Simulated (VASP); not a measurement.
Method: PBE GGA, VASP's PBE PAW potentials (set 64) (plane waves; VASP).

Input for VASP

### KPOINTS
```
Automatic mesh
0
Gamma
1 1 1
0 0 0
```

File POSCAR:
```
Al35N35
1
    4.6932676572    -8.1289780182     0.0000000000
    4.6932676572     8.1289780182     0.0000000000
    0.0000000000     0.0000000000    10.0192026154
Al N
35 35
Direct
  0.2222220000   0.1111110000   0.2500000000
  0.1111110000   0.2222220000   0.0000000000
  0.2222220000   0.1111110000   0.7500000000
  0.1133600000   0.2265870000   0.5003830000
  0.2238100000   0.4399910000   0.2494160000
  0.1111110000   0.5555560000   0.0000000000
  0.2228900000   0.4401280000   0.7468710000
  0.1048100000   0.5546670000   0.5049030000
  0.2222220000   0.7777780000   0.2500000000
  0.1111110000   0.8888890000   0.0000000000
  0.2222220000   0.7777780000   0.7500000000
  0.1111110000   0.8888890000   0.5000000000
  0.5555560000   0.1111110000   0.2500000000
  0.4444440000   0.2222220000   0.0000000000
  0.5555560000   0.1111110000   0.7500000000
  0.4441350000   0.2187580000   0.5049380000
  0.5574250000   0.4490560000   0.2540410000
  0.4444440000   0.5555560000   0.0000000000
  0.5564410000   0.4405760000   0.7526900000
  0.5615140000   0.7786630000   0.2530780000
  0.4444440000   0.8888890000   0.0000000000
  0.5544260000   0.7795120000   0.7527160000
  0.4499880000   0.8937580000   0.5022510000
  0.8888890000   0.1111110000   0.2500000000
  0.7777780000   0.2222220000   0.0000000000
  0.8888890000   0.1111110000   0.7500000000
  0.7777780000   0.2222220000   0.5000000000
  0.8888890000   0.4444440000   0.2500000000
  0.7777780000   0.5555560000   0.0000000000
  0.8888890000   0.4444440000   0.7500000000
  0.7776750000   0.5610050000   0.5030250000
  0.8888890000   0.7777780000   0.2500000000
  0.7777780000   0.8888890000   0.0000000000
  0.8888890000   0.7777780000   0.7500000000
  0.7702820000   0.8858100000   0.4982250000
  0.2222220000   0.1111110000   0.4410000000
  0.1111110000   0.2222220000   0.1910000000
  0.2222220000   0.1111110000   0.9410000000
  0.1111110000   0.2222220000   0.6910000000
  0.1111110000   0.5555560000   0.1910000000
  0.2222220000   0.4444440000   0.9410000000
  0.1111110000   0.5555560000   0.6910000000
  0.2222220000   0.7777780000   0.4410000000
  0.1111110000   0.8888890000   0.1910000000
  0.2222220000   0.7777780000   0.9410000000
  0.1111110000   0.8888890000   0.6910000000
  0.5555560000   0.1111110000   0.4410000000
  0.4444440000   0.2222220000   0.1910000000
  0.5555560000   0.1111110000   0.9410000000
  0.4444440000   0.2222220000   0.6910000000
  0.5549060000   0.4475980000   0.4435610000
  0.4455620000   0.5558670000   0.1875580000
  0.5555560000   0.4444440000   0.9410000000
  0.4407310000   0.5569100000   0.6942120000
  0.5537430000   0.7800950000   0.4366460000
  0.4444440000   0.8888890000   0.1910000000
  0.5555560000   0.7777780000   0.9410000000
  0.4444440000   0.8888890000   0.6910000000
  0.8888890000   0.1111110000   0.4410000000
  0.7777780000   0.2222220000   0.1910000000
  0.8888890000   0.1111110000   0.9410000000
  0.7777780000   0.2222220000   0.6910000000
  0.8888890000   0.4444440000   0.4410000000
  0.7777780000   0.5555560000   0.1910000000
  0.8888890000   0.4444440000   0.9410000000
  0.7777780000   0.5555560000   0.6910000000
  0.8888890000   0.7777780000   0.4410000000
  0.7777780000   0.8888890000   0.1910000000
  0.8888890000   0.7777780000   0.9410000000
  0.7777780000   0.8888890000   0.6910000000
```

INCAR:
```
! general
SYSTEM  =  Al35N35
PREC    =  Normal
ENCUT   =  400
LREAL   =  Auto
LASPH   =  .TRUE.
ISYM    =  0
NELECT  =  282.0

! electronic loop
EDIFF   =  1E-5
NELM    =  100
NELMIN  =  4
ALGO    =  Fast

! smearing
ISMEAR  =  0
SIGMA   =  0.05

! functional
GGA     =  PE

! ions
IBRION  =  2
NSW     =  60
ISIF    =  2
EDIFFG  =  -0.03

! output
LWAVE   =  .FALSE.
LCHARG  =  .FALSE.
```

POTCAR, in this order: Al N (PBE.64 set). Program: vasp_gam.

The resulting files:

**OUTCAR**
```
 ion  position               nearest neighbor table
   1  0.222  0.111  0.250-  37 1.90  48 1.90  44 1.90  36 1.91   5 3.08   2 3.09  14 3.09  12 3.09
                            10 3.09   4 3.10  16 3.13   9 3.13  24 3.13  32 3.13  13 3.13  17 3.16
   2  0.111  0.222  0.000-  38 1.90  41 1.90  61 1.90  37 1.91   5 3.06   3 3.09   1 3.09  24 3.09
                            26 3.09   7 3.09  14 3.13  25 3.13  10 3.13  33 3.13  18 3.13   6 3.13
   3  0.222  0.111  0.750-  39 1.90  50 1.90  46 1.90  38 1.91  16 3.05   7 3.09   2 3.09  14 3.09
                            10 3.09  12 3.09   4 3.10  19 3.12  11 3.13  26 3.13  34 3.13  15 3.13
   4  0.113  0.227  0.500-  39 1.91  36 1.92  59 1.92   7 3.02   5 3.06   3 3.10  26 3.10   1 3.10
                            24 3.10   8 3.12  27 3.13  16 3.14  12 3.16  35 3.21
   5  0.224  0.440  0.249-  37 1.86  52 1.91  40 1.95   4 3.06   2 3.06  18 3.08   1 3.08  17 3.09
                             6 3.11  24 3.12  28 3.16  20 3.17   9 3.18   8 3.19
   6  0.111  0.556  0.000-  45 1.90  65 1.90  41 1.90  40 1.91   9 3.09  11 3.09  28 3.09  30 3.09
                             5 3.11  10 3.13  18 3.13  29 3.13  21 3.13  25 3.13   2 3.13   7 3.14
   7  0.223  0.440  0.747-  54 1.85  39 1.86  42 1.93  41 1.95   4 3.02   8 3.07   3 3.09   2 3.09
                            18 3.11  26 3.11  19 3.13   6 3.14  22 3.15  30 3.16  11 3.17
   8  0.105  0.555  0.505-  42 1.87  63 1.87  43 1.92  30 3.02  11 3.05   7 3.07  27 3.10  28 3.10
                            31 3.10  12 3.11   4 3.12   9 3.13   5 3.19  23 3.21
   9  0.222  0.778  0.250-  44 1.90  40 1.90  56 1.90  43 1.91  10 3.09  12 3.09   6 3.09  21 3.09
                             1 3.13  32 3.13  28 3.13  13 3.13   8 3.13  23 3.13   5 3.18  20 3.18
  10  0.111  0.889  0.000-  45 1.90  38 1.90  69 1.90  44 1.91   9 3.09  11 3.09   1 3.09   3 3.09
                            32 3.09  34 3.09   6 3.13  21 3.13  33 3.13   2 3.13  29 3.13  14 3.13
  11  0.222  0.778  0.750-  46 1.90  42 1.90  58 1.90  45 1.91   8 3.05  10 3.09  12 3.09   6 3.09
                            21 3.09  23 3.10  22 3.11   3 3.13  34 3.13  30 3.13  15 3.13   7 3.17
  12  0.111  0.889  0.500-  43 1.90  36 1.90  67 1.90  46 1.91   9 3.09  11 3.09   1 3.09   3 3.09
                            32 3.09  34 3.09  31 3.10   8 3.11  16 3.11  23 3.16   4 3.16  35 3.18
...
```

File OSZICAR:
```
...
  11 F= -.49752810E+03 E0= -.49752810E+03  d E =-.209468E-01
       N       E                     dE             d eps       ncg     rms          rms(c)
DAV:   1    -0.497533935864E+03   -0.58330E-02   -0.32547E+00   354   0.439E+00    0.270E-01
RMM:   2    -0.497537582881E+03   -0.36470E-02   -0.51173E-02   354   0.494E-01    0.151E-01
RMM:   3    -0.497537566328E+03    0.16553E-04   -0.71302E-03   358   0.174E-01    0.100E-01
RMM:   4    -0.497537357200E+03    0.20913E-03   -0.20808E-03   354   0.943E-02    0.296E-02
RMM:   5    -0.497537384261E+03   -0.27060E-04   -0.38660E-04   379   0.382E-02    0.223E-02
RMM:   6    -0.497537387822E+03   -0.35614E-05   -0.77722E-05   317   0.187E-02
  12 F= -.49753739E+03 E0= -.49753739E+03  d E =-.928338E-02
       N       E                     dE             d eps       ncg     rms          rms(c)
DAV:   1    -0.497537495006E+03   -0.11075E-03   -0.69003E-02   404   0.639E-01    0.395E-02
RMM:   2    -0.497537573832E+03   -0.78825E-04   -0.10817E-03   354   0.716E-02    0.221E-02
RMM:   3    -0.497537574603E+03   -0.77147E-06   -0.15614E-04   339   0.261E-02    0.150E-02
RMM:   4    -0.497537570997E+03    0.36061E-05   -0.42086E-05   261   0.137E-02
  13 F= -.49753757E+03 E0= -.49753757E+03  d E =-.946656E-02
       N       E                     dE             d eps       ncg     rms          rms(c)
DAV:   1    -0.497540847728E+03   -0.32731E-02   -0.21856E+00   354   0.345E+00    0.217E-01
RMM:   2    -0.497543088564E+03   -0.22408E-02   -0.32683E-02   354   0.379E-01    0.120E-01
RMM:   3    -0.497543004207E+03    0.84357E-04   -0.43671E-03   356   0.136E-01    0.778E-02
RMM:   4    -0.497542853980E+03    0.15023E-03   -0.13185E-03   354   0.728E-02    0.221E-02
RMM:   5    -0.497542875500E+03   -0.21520E-04   -0.26613E-04   381   0.301E-02    0.167E-02
RMM:   6    -0.497542877042E+03   -0.15413E-05   -0.31792E-05   241   0.127E-02
  14 F= -.49754288E+03 E0= -.49754288E+03  d E =-.530604E-02
       N       E                     dE             d eps       ncg     rms          rms(c)
DAV:   1    -0.497542958983E+03   -0.83482E-04   -0.70904E-02   396   0.622E-01    0.395E-02
RMM:   2    -0.497543032727E+03   -0.73745E-04   -0.10686E-03   354   0.684E-02    0.216E-02
RMM:   3    -0.497543030614E+03    0.21131E-05   -0.14775E-04   330   0.250E-02    0.144E-02
RMM:   4    -0.497543026114E+03    0.45006E-05   -0.41734E-05   256   0.131E-02
  15 F= -.49754303E+03 E0= -.49754303E+03  d E =-.545512E-02
       N       E                     dE             d eps       ncg     rms          rms(c)
DAV:   1    -0.497544644303E+03   -0.16137E-02   -0.18232E+00   354   0.300E+00    0.184E-01
RMM:   2    -0.497546454040E+03   -0.18097E-02   -0.26140E-02   354   0.326E-01    0.106E-01
RMM:   3    -0.497546419255E+03    0.34785E-04   -0.37554E-03   357   0.119E-01    0.729E-02
RMM:   4    -0.497546290748E+03    0.12851E-03   -0.11173E-03   355   0.640E-02    0.204E-02
RMM:   5    -0.497546307890E+03   -0.17142E-04   -0.22192E-04   367   0.268E-02    0.156E-02
RMM:   6    -0.497546308600E+03   -0.70977E-06   -0.23765E-05   232   0.111E-02
  16 F= -.49754631E+03 E0= -.49754631E+03  d E =-.328249E-02
       N       E                     dE             d eps       ncg     rms          rms(c)
DAV:   1    -0.497546308777E+03   -0.88677E-06   -0.81188E-05   364   0.208E-02    0.391E-03
RMM:   2    -0.497546308915E+03   -0.13871E-06   -0.27399E-06   208   0.389E-03    0.253E-03
RMM:   3    -0.497546308900E+03    0.15771E-07   -0.14579E-07    90   0.144E-03    0.160E-03
RMM:   4    -0.497546308868E+03    0.31445E-07   -0.31621E-08    66   0.133E-03
  17 F= -.49754631E+03 E0= -.49754631E+03  d E =-.328275E-02
       N       E                     dE             d eps       ncg     rms          rms(c)
DAV:   1    -0.497547241752E+03   -0.93285E-03   -0.10208E+00   354   0.221E+00    0.136E-01
RMM:   2    -0.497548392080E+03   -0.11503E-02   -0.15035E-02   354   0.243E-01    0.796E-02
RMM:   3    -0.497548418039E+03   -0.25959E-04   -0.21649E-03   358   0.865E-02    0.564E-02
RMM:   4    -0.497548342517E+03    0.75522E-04   -0.60221E-04   355   0.476E-02    0.157E-02
RMM:   5    -0.497548349492E+03   -0.69752E-05   -0.10593E-04   306   0.190E-02    0.117E-02
RMM:   6    -0.497548350353E+03   -0.86072E-06   -0.20860E-05   228   0.924E-03
  18 F= -.49754835E+03 E0= -.49754835E+03  d E =-.204148E-02
       N       E                     dE             d eps       ncg     rms          rms(c)
DAV:   1    -0.497548374276E+03   -0.24784E-04   -0.65832E-02   372   0.562E-01    0.348E-02
RMM:   2    -0.497548448160E+03   -0.73884E-04   -0.96088E-04   354   0.615E-02    0.202E-02
RMM:   3    -0.497548449924E+03   -0.17636E-05   -0.13958E-04   300   0.223E-02    0.142E-02
RMM:   4    -0.497548445837E+03    0.40871E-05   -0.35938E-05   245   0.119E-02
  19 F= -.49754845E+03 E0= -.49754845E+03  d E =-.213697E-02
       N       E                     dE             d eps       ncg     rms          rms(c)
DAV:   1    -0.497548836730E+03   -0.38681E-03   -0.69468E-01   354   0.187E+00    0.116E-01
RMM:   2    -0.497549503130E+03   -0.66640E-03   -0.98772E-03   354   0.199E-01    0.646E-02
RMM:   3    -0.497549473106E+03    0.30023E-04   -0.13904E-03   357   0.721E-02    0.433E-02
RMM:   4    -0.497549423291E+03    0.49816E-04   -0.40537E-04   354   0.385E-02    0.122E-02
RMM:   5    -0.497549429293E+03   -0.60024E-05   -0.81856E-05   291   0.162E-02
  20 F= -.49754943E+03 E0= -.49754943E+03  d E =-.983456E-03
       N       E                     dE             d eps       ncg     rms          rms(c)
DAV:   1    -0.497549429347E+03   -0.60562E-05   -0.56035E-04   364   0.535E-02    0.547E-03
RMM:   2    -0.497549429829E+03   -0.48269E-06   -0.77072E-06   213   0.569E-03    0.338E-03
RMM:   3    -0.497549429752E+03    0.77005E-07   -0.72969E-07   119   0.210E-03    0.177E-03
RMM:   4    -0.497549429735E+03    0.17690E-07   -0.47489E-07   115   0.179E-03
  21 F= -.49754943E+03 E0= -.49754943E+03  d E =-.983898E-03
       N       E                     dE             d eps       ncg     rms          rms(c)
DAV:   1    -0.497549707047E+03   -0.27729E-03   -0.33964E-01   354   0.134E+00    0.805E-02
RMM:   2    -0.497550039469E+03   -0.33242E-03   -0.47746E-03   354   0.142E-01    0.443E-02
RMM:   3    -0.497550034493E+03    0.49769E-05   -0.69583E-04   357   0.518E-02    0.297E-02
RMM:   4    -0.497550016295E+03    0.18197E-04   -0.18057E-04   345   0.263E-02    0.853E-03
RMM:   5    -0.497550019192E+03   -0.28967E-05   -0.35528E-05   242   0.110E-02
  22 F= -.49755002E+03 E0= -.49755002E+03  d E =-.589457E-03
       N       E                     dE             d eps       ncg     rms          rms(c)
DAV:   1    -0.497550020571E+03   -0.42753E-05   -0.77543E-04   404   0.643E-02    0.444E-03
RMM:   2    -0.497550021546E+03   -0.97514E-06   -0.13293E-05   208   0.796E-03    0.280E-03
RMM:   3    -0.497550021572E+03   -0.25941E-07   -0.18338E-06   149   0.303E-03    0.199E-03
RMM:   4    -0.497550021539E+03    0.32578E-07   -0.59416E-07   110   0.190E-03
  23 F= -.49755002E+03 E0= -.49755002E+03  d E =-.591805E-03
       N       E                     dE             d eps       ncg     rms          rms(c)
DAV:   1    -0.497550171943E+03   -0.15037E-03   -0.23103E-01   354   0.111E+00    0.678E-02
RMM:   2    -0.497550408271E+03   -0.23633E-03   -0.33753E-03   354   0.121E-01    0.374E-02
RMM:   3    -0.497550407007E+03    0.12641E-05   -0.49246E-04   357   0.439E-02    0.249E-02
RMM:   4    -0.497550393861E+03    0.13146E-04   -0.12861E-04   335   0.225E-02    0.730E-03
RMM:   5    -0.497550395696E+03   -0.18349E-05   -0.23909E-05   232   0.936E-03
  24 F= -.49755040E+03 E0= -.49755040E+03  d E =-.374157E-03
```

OUTCAR:
```
------------------------ aborting loop because EDIFF is reached ----------------------------------------
  FORCE on cell =-STRESS in cart. coord.  units (eV):
  Direction    XX          YY          ZZ          XY          YZ          ZX
  --------------------------------------------------------------------------------------
  Total       10.3289469      9.8543044     -0.9150093     -0.6472841     -0.4170419      0.7120853
  in kB       21.6467251     20.6520005     -1.9176162     -1.3565353     -0.8740088      1.4923415
  external PRESSURE =      13.4603698 kB  Pullay stress =       0.0000000 kB
  volume of cell :      764.49
      direct lattice vectors                 reciprocal lattice vectors
     4.693267657 -8.128978018  0.000000000     0.106535582 -0.061508347  0.000000000
     4.693267657  8.128978018  0.000000000     0.106535582  0.061508347  0.000000000
     0.000000000  0.000000000 10.019202615     0.000000000  0.000000000  0.099808342
  FREE ENERGIE OF THE ION-ELECTRON SYSTEM (eV)
  ---------------------------------------------------
  free  energy   TOTEN  =      -497.5503956962 eV

  energy  without entropy=     -497.5503956962  energy(sigma->0) =     -497.55039570

 reached required accuracy - stopping structural energy minimisation
```
(Selected blocks of OUTCAR.)

CONTCAR:
```
Al35N35
   1.00000000000000
     4.6932676571999998   -8.1289780181999998    0.0000000000000000
     4.6932676571999998    8.1289780181999998    0.0000000000000000
     0.0000000000000000    0.0000000000000000   10.0192026153999993
  Al              N
    35    35
Direct
     0.2225502456306438    0.1115480041814409    0.2507052858380296
     0.1094963851623297    0.2219705161528502    0.0017810856892107
     0.2228370122104150    0.1128249900367787    0.7482763063517014
     0.1146033890558845    0.2308363020304076    0.4970231643056870
     0.2250424116686640    0.4460146521315915    0.2515252746887638
     0.1094921697823387    0.5544754367377378    0.0017129337214165
     0.2247437127175030    0.4458308207208649    0.7526989917399283
     0.1146462180499999    0.5506883142143933    0.4969882124774747
     0.2225705127572106    0.7779820805151074    0.2505946964885521
     0.1103909324671036    0.8886505219618576    0.9995516048172011
     0.2228235162865175    0.7769361293184994    0.7482508927523825
     0.1105999895484698    0.8887644964579703    0.5001924220330399
     0.5526429499982334    0.1097843710588413    0.2531163148370571
     0.4444318965746238    0.2220357389884878    0.0003131371267903
     0.5541222594351058    0.1105250693536286    0.7485539981180749
     0.4471841077483754    0.2280682261783641    0.4989492580616765
     0.5543152433946956    0.4450216976326651    0.2532796609191736
     0.4448562261969773    0.5559091421853929    0.9878765616237666
     0.5543128261852890    0.4457447610095809    0.7488430282288963
     0.5543841651991427    0.7762614526061226    0.2533722488628038
     0.4445243459037397    0.8894453784456247    0.0003629552164610
     0.5543879723416171    0.7756007540548802    0.7488836617594623
     0.4472080055718252    0.8859804035765555    0.4989947126454155
     0.8864148323131217    0.1094311032563532    0.2525637341066048
     0.7765545106940741    0.2217917367314469    0.9999466352192915
     0.8889286406855393    0.1113763511240770    0.7480716625054500
     0.7748549272945741    0.2208928972933437    0.4987585872421637
     0.8864335977890578    0.4439864471857922    0.2525344562569508
     0.7778685326591627    0.5551023223688775    0.0001792006940781
     0.8889389936186302    0.4445455303958429    0.7480329416616058
     0.7726762776705118    0.5538167627926743    0.4984972770947882
     0.8880131242899626    0.7774855475740903    0.2506222522741511
     0.7778785600406808    0.8897177544050660    0.0002748687968964
     0.8878589404525028    0.7773799826947002    0.7486671453163168
     0.7726350121234214    0.8857458564127944    0.4985280801127965
     0.2217992745176701    0.1129908082094360    0.4416146408309288
     0.1096647988609568    0.2215533593606602    0.1934523661475184
     0.2205592033379982    0.1112234557855462    0.9406551714663044
     0.1118036571735785    0.2245013182032334    0.6892805000034941
     0.1096675559449596    0.5550697494238930    0.1934038943861430
     0.2151769646894841    0.4410307373539883    0.9455569063530723
     0.1118058774162446    0.5542500766975136    0.6892661583658869
     0.2217952865717955    0.7757463656458359    0.4415983798997369
     0.1109283027775763    0.8889471619968563    0.1911766035176865
     0.2206342571725790    0.7763434710294674    0.9406527974291488
     0.1114923047364459    0.8892113941286632    0.6915414876800131
     0.5516273273537103    0.1092429042075858    0.4436732549368053
     0.4418906289732779    0.2198308602552548    0.1896290390255998
     0.5549860660611449    0.1110040778925660    0.9403343438574817
     0.4437907551305228    0.2217102319259209    0.6917657552488558
     0.5659223796349240    0.4338745137131477    0.4341156590356361
     0.4433660483773629    0.5551428985530090    0.1866264611484512
     0.5586829895513208    0.4413282284151094    0.9435341544858186
     0.4435107781220594    0.5552221932444753    0.7267678352401481
     0.5659303507839988    0.7989467541619667    0.4341814816758794
     0.4419744995173966    0.8890342392344264    0.1896832972470729
     0.5587447125945161    0.7843721542723298    0.9435623590396238
     0.4437998324338591    0.8890092098807664    0.6917712626172184
     0.8914555516072969    0.1144001717360548    0.4425197382625687
     0.7759312106410485    0.2214818724215930    0.1919008083092560
     0.8890729189865296    0.1119820306134137    0.9406389196556119
     0.7769820010786970    0.2219761768850068    0.6911327188527375
     0.8915303562019961    0.4440285604176202    0.4424924651041267
     0.7798480386666814    0.5572328309891270    0.1897580005630198
     0.8890573581379380    0.4440704261374456    0.9405563109877066
     0.7789615408770461    0.5559304679486692    0.6912034587652089
     0.8903132382368883    0.7786276557266483    0.4416608426092706
     0.7798800961054130    0.8895874799955998    0.1898310736723839
     0.8888779416482779    0.7779159476023513    0.9402215556648744
     0.7790114525608638    0.8899896641501301    0.6912310483307377
```

At this cut-off the stress carries a Pulay error, which pulls relaxed volumes low. The cell is charged, with a uniform compensating background. The supercell is sampled at Γ alone, which is coarse: total energies, pressure and levels can be off, energies of defects by several tenths of an eV.

The cell is a supercell with a defect, built from AlN (wurtzite): vac_Al-vac_N, charge -2. The run is not spin-polarised, so no state with unpaired spins was tried.
